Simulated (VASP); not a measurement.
An input for the unnamed code (written as the equivalent of a VASP run, and not itself run):

Unnamed-code input:
```yaml
crystal:
  lattice:
    - [3.2786160, 0.0000000, 0.0000000]
    - [0.0000000, 3.2786160, 0.0000000]
    - [0.0000000, 0.0000000, 3.2786160]
  atoms:
    - { symbol: Hf, position: [0.0000000, 0.0000000, 0.0000000] }
    - { symbol: Rh, position: [0.5000000, 0.5000000, 0.5000000] }
kpoints:
  mp_grid: { grid: [10, 10, 10] }
hamiltonian:
  xc: pbesol
  pseudopotentials: { kind: paw }
magnetization: { noncollinear: true, spin_orbit: true }
scf:
  occupations: { method: gaussian, width: 0.136 }
  max_iter: 100
output: { forces: true, stress: true, eigenvalues: true }
```

Question: Write the VASP files for the same calculation (PBEsol+SOC).

Answer: Several could match; the one computed here: 
### POSCAR
```
HfRh
1
    3.2786160000     0.0000000000     0.0000000000
    0.0000000000     3.2786160000     0.0000000000
    0.0000000000     0.0000000000     3.2786160000
Hf Rh
1 1
Direct
  0.0000000000   0.0000000000   0.0000000000
  0.5000000000   0.5000000000   0.5000000000
```

**KPOINTS**
```
Automatic mesh
0
Gamma
10 10 10
0 0 0
```

**INCAR**
```
SYSTEM = HfRh
PREC = Accurate
ENCUT = 300
EDIFF = 1E-6
NELM = 100
ALGO = Normal
LREAL = .FALSE.
LASPH = .TRUE.
ISMEAR = 0
SIGMA = 0.136
GGA = PS
LMAXMIX = 6
LWAVE = .FALSE.
LCHARG = .FALSE.
ISIF = 2
LSORBIT = .TRUE.
LNONCOLLINEAR = .TRUE.
MAGMOM = 0.0 0.0 0.0 0.0 0.0 0.0
GGA_COMPAT = .FALSE.
LORBIT = 11
```

POTCAR, in this order: Hf_pv Rh_pv (PBE.64 set). Program: vasp_ncl.

What does not carry over: each code has its own PAW files, so the cut-off isn't converted (ENCUT is set for VASP's; basis.ecutwfc is left out, and the unnamed code then takes the one that its files recommend); the unnamed code stops its SCF on the density residual and VASP on the energy change (EDIFF).

The structure comes from a computed database's HfRh entry; how it stands against other phases isn't given here. The cell was not relaxed at this level. The run is one of a series of settings (GGA_COMPAT = .FALSE., LNONCOLLINEAR = .TRUE., LSORBIT = .TRUE., MAGMOM = 0.0 0.0 0.0 0.0 0.0 0.0, program vasp_ncl against the base run), some of them coarse on purpose.
